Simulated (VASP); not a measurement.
## Results of a VASP single-point calculation on MgCl₂ (strained fluorite)

POSCAR

```
Mg Cl
 1.0000000000000000
     0.0000000000000000    3.1663960286999999    3.1663960286999999
     3.2265575533000002    0.0000000000000000    3.1663960286999999
     3.2265575533000002    3.1663960286999999    0.0000000000000000
 Mg  Cl
   1   2
Cartesian
  0.0000000000000000  0.0000000000000000  0.0000000000000000
  1.6132787766500001  1.5831980143500000  1.5831980143500000
  4.8398363299499998  4.7495940430500001  4.7495940430500001
```

- gap between bands v and c: 3.16 eV
- least direct gap: 3.75 eV

Band v is the last that the valence electrons fill when counted band by band, and c is the next. Levels in eV from the top of v:

```csv
point,v−1,v,c,c+1
Γ,-0.87,-0.87,3.16,5.95
X,-0.39,0.00,3.75,6.82
K,-0.92,-0.13,4.58,7.92
L,-2.16,-2.14,5.47,7.93
W,-0.25,-0.15,4.85,6.92
```

Q: Which of these levels of theory gave these results?
A. PBE0
B. r²SCAN
C. PBE with spin–orbit coupling
D. LDA
E. PBEsol
F. HSE06
G. PBE

A: G.

The INCAR was:

```
PREC = Accurate
IBRION = -1
ENCUT = 520
LWAVE = .FALSE.
LASPH = .TRUE.
ISMEAR = -1
NSW = 0
GGA = PE
ISIF = 2
NELM = 120
NBANDS = 15
SIGMA = 0.02
LCHARG = .FALSE.
LREAL = .FALSE.
EDIFF = 1E-7
```

Cost: the PBE single point behind this (3 atoms in its input) took 23 s of wall time on one MPI rank of Intel Xeon 6975P-C. Launch command: `mpirun -np 1 vasp_std`. The host was shared, so the time is rough.
